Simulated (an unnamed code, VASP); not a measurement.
# AlGaAs2 ([001] superlattice of 4 + 4 monolayers (invented)) in two plane-wave programs, part 2 of 2

One calculation is typed for both programs; each brings its own data sets. How far apart do they land? The cell is generated by rule, not measured, and may not be a known phase. The cell is taken from a series of runs on this material, whose earlier steps may have relaxed, scaled, displaced or heated it; both programs get it as it stands.

VASP 6.6.1 and the unnamed code.

So far: Starting point; VASP: relaxation of cell and atoms, r2SCAN.

## Step 3: unnamed code: relaxation of cell and atoms, r2SCAN

Level of this step: the unnamed code beside VASP: Kohn-Sham DFT, plane waves, r2SCAN (unnamed code).

The unnamed code runs on its PAW soft_1 files.

The same cell, functional and mesh now go to the unnamed code, which takes its cutoff from its data sets.

Contents of input.yaml:

```yaml
crystal:
  lattice:
    - [4.0130238229, 0.0, 0.0]
    - [0.0, 4.0130238229, 0.0]
    - [0.0, 0.0, 22.6556322016]
  atoms:
    - { symbol: Ga, position: [0.5, 0.0, 0.8128673053] }
    - { symbol: As, position: [0.5, 0.5, 0.8752526286] }
    - { symbol: Ga, position: [0.0, 0.5, 0.9376143024] }
    - { symbol: As, position: [0.0, 0.0, 0.0] }
    - { symbol: Ga, position: [0.5, 0.0, 0.0623856976] }
    - { symbol: As, position: [0.5, 0.5, 0.1247473714] }
    - { symbol: Ga, position: [0.0, 0.5, 0.1871326947] }
    - { symbol: As, position: [0.0, 0.0, 0.2497966235] }
    - { symbol: Al, position: [0.5, 0.0, 0.312144645] }
    - { symbol: As, position: [0.5, 0.5, 0.374749587] }
    - { symbol: Al, position: [0.0, 0.5, 0.437375398] }
    - { symbol: As, position: [0.0, 0.0, 0.5] }
    - { symbol: Al, position: [0.5, 0.0, 0.562624602] }
    - { symbol: As, position: [0.5, 0.5, 0.625250413] }
    - { symbol: Al, position: [0.0, 0.5, 0.687855355] }
    - { symbol: As, position: [0.0, 0.0, 0.7502033765] }
kpoints:
  mp_grid: { grid: [6, 6, 1] }
hamiltonian:
  xc: r2scan
  pseudopotentials: { kind: paw, paw: { folder: soft_1 } }
scf:
  occupations: { method: fixed }
output:
  forces: true
  stress: true
  eigenvalues: true
relax:
  adjacent_minimum: "off"
  f_tol: 0.001
  max_steps: 60
  cell: { stress_tol: 0.01 }
```

On the command line:

```bash
dft run input.yaml --threads 4 --pin off --max-ram 10240MiB --backend cpu --events-out ev --progress --plain --runs-dir out
```

Numbers of over 12 decimals in the logs are rounded to 6 here.

Log:

```text
Engine: dft, x86_64-unknown-linux-gnu
Pseudopotentials: kind: paw
Pseudopotential: Ga, paw, valence charge 13, recommended cutoff 500 eV (meta_gga), soft_1/Ga.paw
Pseudopotential: As, paw, valence charge 15, recommended cutoff 500 eV (meta_gga), soft_1/As.paw
Pseudopotential: Al, paw, valence charge 3, recommended cutoff 500 eV (meta_gga), soft_1/Al.paw
Functional definition: r2SCAN
  parameter k0 = 0.174
  parameter k1 = 0.065
  parameter a1 = 4.9479
  exchange = r2scan_x(k0 = k0, k1 = k1, a1 = a1)
  correlation = r2scan_c
Crystal: 16 atoms, lattice volume = 364.854 Å³
Basis set: ecut = 500 eV, 9299 PW (Γ), exchange–correlation on 120×120×720 points (64 copies of the dense FFT grid, shifted against one another)
Bands: 111, of which v1, the nominal top of the filled ones, is band 92 counted from 1 (91 counted from 0)
Symmetry: 8 space group operations
Space group: P-4m2 (ITA 115), of the structure as read, at distance tolerance 7.1e-5 Å
k-points: 10 of 36
Non-local potential: Ga, projectors of the file, l = 0: 2, l = 1: 2, l = 2: 3, l = 3: 1
Non-local potential: As, projectors of the file, l = 0: 2, l = 1: 2, l = 2: 3, l = 3: 1
Non-local potential: Al, projectors of the file, l = 0: 2, l = 1: 2, l = 2: 1
PAW form: soft (Blöchl's): semilocal exchange-correlation on the pseudo side does not see the compensation charge
PAW frozen core: Ga, regenerated for the run's functional (the file was generated under x = pbe(κ = 0.804, μ = 0.219515), c = pbe(β = 0.066725))
PAW frozen core: As, regenerated for the run's functional (the file was generated under x = pbe(κ = 0.804, μ = 0.219515), c = pbe(β = 0.066725))
PAW frozen core: Al, regenerated for the run's functional (the file was generated under x = pbe(κ = 0.804, μ = 0.219515), c = pbe(β = 0.066725))
PAW one-centre angular grid: Ga, 590 points (default); XC on 160 Gauss nodes
PAW one-centre angular grid: As, 590 points (default); XC on 160 Gauss nodes
PAW one-centre angular grid: Al, 302 points (default); XC on 160 Gauss nodes
Initial density: superposition of atomic densities (chi_scale 0.1, normalization cell, long waves kept (reshape's long-wave potential 0.74 eV rms))
Initial wavefunctions: pseudopotential atomic-orbital guess
Functional: x = r2scan, c = r2scan; τ floored in thin density (d = 2e-4 eV/Å³)
SCF iter   1: F=—  HF=-56248.502962 eV  |F-HF|=—  |Δ(HF+E_count)|=         —  Δρ=4.55e-2  dr2=7.79e0  dr2_τ=6.53e-2  ethr=3.10e-3  ⟨swp⟩=4.8  Hψ=3633  notcnv=0  defer=154
preconditioner: auto → Resta (q_TF=auto, 2.434 Å⁻¹)  ε∞=3.1  [insulator: Δε(μ)=1.022 eV  Ē_g=13.729 eV  n_scr=96 (ndim 8)  ℏωp=19.8 eV  f_vac=0.000  ε∞_Penn≈3.1]
SCF iter   2: F=—  HF=-56248.062900 eV  |F-HF|=—  |Δ(HF+E_count)|=   4.40e-1  Δρ=2.52e-2  dr2=2.04e0  dr2_τ=1.13e-2  ethr=3.10e-3  ⟨swp⟩=2.6  Hψ=1396  notcnv=0  defer=146
SCF iter   3: F=—  HF=-56248.060569 eV  |F-HF|=—  |Δ(HF+E_count)|=   2.33e-3  Δρ=1.15e-2  dr2=6.60e-1  dr2_τ=3.06e-3  ethr=1.11e-3  ⟨swp⟩=2.2  Hψ=1329  notcnv=0  defer=157
SCF iter   4: F=—  HF=-56248.062234 eV  |F-HF|=—  |Δ(HF+E_count)|=   1.67e-3  Δρ=1.64e-3  dr2=1.65e-2  dr2_τ=1.45e-4  ethr=3.58e-4  ⟨swp⟩=3.2  Hψ=1190  notcnv=0  defer=170
SCF iter   5: F=—  HF=-56248.064126 eV  |F-HF|=—  |Δ(HF+E_count)|=   1.89e-3  Δρ=1.10e-3  dr2=5.44e-3  dr2_τ=4.22e-5  ethr=8.96e-6  ⟨swp⟩=3.0  Hψ=2239  notcnv=0  defer=170
SCF iter   6: F=—  HF=-56248.062329 eV  |F-HF|=—  |Δ(HF+E_count)|=   1.80e-3  Δρ=3.53e-4  dr2=9.26e-4  dr2_τ=5.77e-6  ethr=2.95e-6  ⟨swp⟩=2.0  Hψ=1780  notcnv=0  defer=170
SCF iter   7: F=—  HF=-56248.062006 eV  |F-HF|=—  |Δ(HF+E_count)|=   3.24e-4  Δρ=1.19e-4  dr2=6.66e-5  dr2_τ=5.73e-7  ethr=5.03e-7  ⟨swp⟩=2.0  Hψ=1769  notcnv=0  defer=170
SCF iter   8: F=—  HF=-56248.061948 eV  |F-HF|=—  |Δ(HF+E_count)|=   5.78e-5  Δρ=3.80e-5  dr2=4.49e-6  dr2_τ=5.79e-8  ethr=3.62e-8  ⟨swp⟩=2.0  Hψ=1905  notcnv=0  defer=131
SCF iter   9: F=—  HF=-56248.061950 eV  |F-HF|=—  |Δ(HF+E_count)|=   2.36e-6  Δρ=9.08e-6  dr2=6.55e-7  dr2_τ=5.48e-9  ethr=2.44e-9  ⟨swp⟩=2.0  Hψ=1850  notcnv=0  defer=132
SCF iter  10: F=-56248.061950 eV  HF=-56248.061950 eV  |F-HF|=4.15e-8  |Δ(HF+E_count)|=   1.48e-7  Δρ=3.66e-6  dr2=6.44e-8  dr2_τ=6.03e-10  ethr=5.43e-11  ⟨swp⟩=13.8  Hψ=6508  notcnv=0
SCF 1 converged in 10 iterations: F = -56248.061950 eV  dr2 = 6.44e-8
  greatest PAW one-centre occupation: 0.999 electrons in one spin orbital (limit 2), on the As atom at site 3 (counted from 0), in its partial waves of l = 2
relax step   1: F+E_penalty+E_count = -56248.06194997 eV  Δ(F+E_penalty+E_count) = +0.000e0 eV  max|allowed force component| = 2.154e-3 eV/Å  Δτ_max = 0.0000 Å  P = -0.009 GPa  Ω = 364.854 Å³  (10 SCF iters, dr2 threshold 1.00e-7 eV, accepted)
Crystal: 16 atoms, lattice volume = 364.808 Å³
[...]
basis re-selected at this cell: Δ(F+E_penalty+E_count) = +7.943e-6 eV, ΔP = -0.000 GPa vs the last step (what re-selecting the basis moved, of the pressure what is left beyond the Pulay correction that the steps carried, after the strain that the cell walked since its last selection, with what the two solves' SCF thresholds leave and, on support functions, any second-order correction that the steps lacked; it is no m [...]
SCF converged after 5 iterations
Free energy (F): -56248.061956 eV
Harris-Foulkes:  -56248.061956 eV  (|F-HF|=3.64e-11)
Internal energy: -56248.061956 eV  (E = F + TS)
E sigma→0 (E₀):  -56248.061956 eV
Fermi energy:    6.750311 eV
--- Per-component energies (eV) ---
  E_band       = -2521.898353
  E_kinetic    = 1319.960107
  E_local      = -33383.110234  (includes V_loc(G=0)·N_el)
  E_nonlocal   = -3471.642398
  E_hartree    = 18318.828700
  E_xc         = -900.723141
  E_vxc        = -984.374799  (∫ρ·V_xc dr)
  E_paw        = -26123.482286  (= ΣΔE_a)
  E_vpaw       = -2689.946645  (= ΣTr[D̂ρ^β])
  E_aug_tail   = 0.000288  (compensation charges beyond the density's cutoff)
  E_vtau       = 49.558040  (kinetic-family band-sum trace: ∫τ·v_τ [+ j·A + Jᵃ·Aᵃ] dr)
  E_ewald      = -11993.381144
  E_core_change = -14.511848  (= ΣΔE_core)
  E_smearing   = -0.000000  (= −TS)
  E_closure    = -0.000000  (closes the sum)
  Σ components = -56248.061956   (vs F -56248.061956, Δ=0.00e0)
--- Forces (eV/Å), atoms counted from 1 ---
  atom   1  Ga    -0.00000000    -0.00000000    -0.00013898
  atom   2  As    -0.00000000    -0.00000000     0.00009168
  atom   3  Ga    -0.00000000    -0.00000000    -0.00002715
  atom   4  As    -0.00000000    -0.00000000     0.00000000
  atom   5  Ga    -0.00000000    -0.00000000     0.00002715
  atom   6  As    -0.00000000    -0.00000000    -0.00009168
  atom   7  Ga    -0.00000000    -0.00000000     0.00013898
  atom   8  As     0.00000000     0.00000000     0.00059749
  atom   9  Al     0.00000000     0.00000000     0.00034053
  atom  10  As     0.00000000     0.00000000    -0.00014346
  atom  11  Al     0.00000000     0.00000000    -0.00013797
  atom  12  As     0.00000000     0.00000000     0.00000000
  atom  13  Al     0.00000000     0.00000000     0.00013797
  atom  14  As     0.00000000     0.00000000     0.00014346
  atom  15  Al     0.00000000     0.00000000    -0.00034053
  atom  16  As    -0.00000000     0.00000000    -0.00059749
  max |Σ_I F_I| component: 9.24e-17 eV/Å
--- Stress (GPa, compression-positive) ---
       -0.004483      -0.000000       0.000000
       -0.000000      -0.004483      -0.000000
        0.000000      -0.000000       0.008019
  P = ⅓ Tr σ = -0.0003 GPa (-0.003 kbar)
--- Band table (eV; the first three rows and the last of 10) ---
  k-point 0: bands = [... 88 lower, 6.1217, 6.7204, 6.7503, 6.7503, 8.3018, 8.4383, 8.6349, 8.7689, ... 15 higher]
  k-point 1: bands = [... 88 lower, 6.1323, 6.2982, 6.3568, 6.6567, 8.8333, 9.0965, 9.1755, 9.2181, ... 15 higher]
  k-point 2: bands = [... 88 lower, 5.7404, 5.9686, 6.0425, 6.3018, 8.8455, 8.9992, 9.2395, 9.4456, ... 15 higher]
  k-point 9: bands = [... 88 lower, 4.2151, 4.2190, 4.2194, 4.2194, 8.4382, 8.4664, 8.9937, 8.9937, ... 15 higher]
--- Relaxed structure (2 steps of the walk, 2 accepted, 1 SCFs on fresh bases) ---
  F+E_penalty+E_count = -56248.06195629 eV   max|allowed force component| = 5.975e-4 eV/Å   (the final SCF, on the basis selected at the relaxed cell)
  cell:  # Å, volume = 364.8081 Å³
    - [4.013573, 0, 0]
    - [0, 4.013573, 0]
    - [5.097504989983788e-19, 0, 22.646561]
  atoms:
    - { symbol: Ga, position: [0.5, 0.0, 0.812892] }
    - { symbol: As, position: [0.5, 0.5, 0.875269] }
    - { symbol: Ga, position: [0, 0.5, 0.937623] }
    - { symbol: As, position: [0, 0, 0] }
    - { symbol: Ga, position: [0.5, 0, 0.062377] }
    - { symbol: As, position: [0.5, 0.5, 0.124731] }
    - { symbol: Ga, position: [0, 0.5, 0.187108] }
    - { symbol: As, position: [0, 0, 0.249764] }
    - { symbol: Al, position: [0.5, 0, 0.312119] }
    - { symbol: As, position: [0.5, 0.5, 0.374735] }
    - { symbol: Al, position: [0, 0.5, 0.437368] }
    - { symbol: As, position: [0, 0, 0.500000] }
    - { symbol: Al, position: [0.5, 0, 0.562632] }
    - { symbol: As, position: [0.5, 0.5, 0.625265] }
    - { symbol: Al, position: [0, 0.5, 0.687881] }
    - { symbol: As, position: [0, 0.0, 0.750236] }
```

Elapsed: 2.6 min, on 4 threads of Intel Xeon at 2.50GHz (Skylake/Cascade Lake), shared host; peak memory 1.9 GiB.

## Step 4: Side by side

Known differences besides the potentials themselves: VASP keeps PBE cores, the unnamed code makes them for the functional; fixed occupations in the unnamed code, narrow Gaussian smearing in VASP; the data sets hold 184 valence electrons in the unnamed code (on its PAW soft_1 files) and 104 in VASP; the cutoff is 500 eV in the unnamed code and 550 eV in VASP; the unnamed code adds a Pulay correction to the stress that steers its cell, VASP none. Total energies have different zeros and are not compared.

Compared:

```
                                         quantity  unnamed   VASP  difference
                                      volume (Å³)  364.81  365.12     -0.09 %
edge a after relaxation, in the typed setting (Å)   4.014   4.014     -0.01 %
edge c after relaxation, in the typed setting (Å)  22.647  22.659     -0.05 %
```

## Step 5: What came out

* difference in volume (relaxation of cell and atoms, r2SCAN): -0.087 %

**Reading.** The difference in volume is -0.087 % (relaxation of cell and atoms, r2SCAN), within the 1.2 % picked in this series as the mark of a large difference, as far as the stopping tolerances let one tell. The data sets hold unlike numbers of valence electrons (184 in the unnamed code and 104 in VASP), so part of the differences may come from the potentials. How closely two codes agree says nothing of how well the functional describes the real material.

[Lines on the potential files, build, host, timing and source positions are cut from VASP's logs without a mark.]

[Logs are printed without paths, hosts, clocks, repeated set-up lines and the standing remarks that a program may print on its own settings, such as how far it seeks lower states.]

[Hosts, paths, dates, database ids (printed as entryN), source tags and the programs' standing remarks are cut or masked in the printed files.]

[VASP runs that did not converge can be left out without a line of their own.]
